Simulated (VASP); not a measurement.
A convergence study with VASP on GaAs (zinc blende): one setting is varied, all else stays as given below, so the limit is that of these other settings. Each run relaxes cell and ions from the cell shown.

```
GaAs
1.0
    0.00000     2.82500     2.82500
    2.82500     0.00000     2.82500
    2.82500     2.82500     0.00000
Ga As
1 1
Direct
  0.00000   0.00000   0.00000
  0.25000   0.25000   0.25000
```

These are PBE GGA, VASP's PBE PAW potentials (set 64) (plane waves; VASP) values and carry that method's errors. The tightest run used: 550 eV cut-off, 12×12×12 Γ-centred mesh, Gaussian smearing of 0.050 eV, potentials Ga_d As.

Task: The settings run are 2×2×2 mesh; 3×3×3 mesh; 4×4×4 mesh; 5×5×5 mesh; 6×6×6 mesh; 8×8×8 mesh; 9×9×9 mesh; 10×10×10 mesh; 11×11×11 mesh; 12×12×12 mesh. From which on does the relaxed volume stay within 0.1 Å³/atom of the tightest run?

Result: From 5×5×5 mesh on: it is off by 0.002 there and by no more than 0.1 in any finer run, while 4×4×4 mesh is off by 0.106.
| setting | relaxed volume (Å³/atom) | E (eV/atom) | irreducible k-points | difference judged (Å³/atom) |
|---|---|---|---|---|
| 2×2×2 mesh | 28.674 | -3.0980 | 3 | 4.902 |
| 3×3×3 mesh | 24.892 | -3.8597 | 4 | 1.120 |
| 4×4×4 mesh | 23.878 | -4.0502 | 8 | 0.106 |
| 5×5×5 mesh | 23.770 | -4.1065 | 10 | 0.002 |
| 6×6×6 mesh | 23.742 | -4.1254 | 16 | 0.029 |
| 8×8×8 mesh | 23.764 | -4.1356 | 29 | 0.007 |
| 9×9×9 mesh | 23.767 | -4.1369 | 35 | 0.005 |
| 10×10×10 mesh | 23.769 | -4.1376 | 47 | 0.003 |
| 11×11×11 mesh | 23.771 | -4.1379 | 56 | 0.001 |
| 12×12×12 mesh | 23.772 | -4.1381 | 72 | 0.000 |

The compound is GaAs in the zinc blende structure.
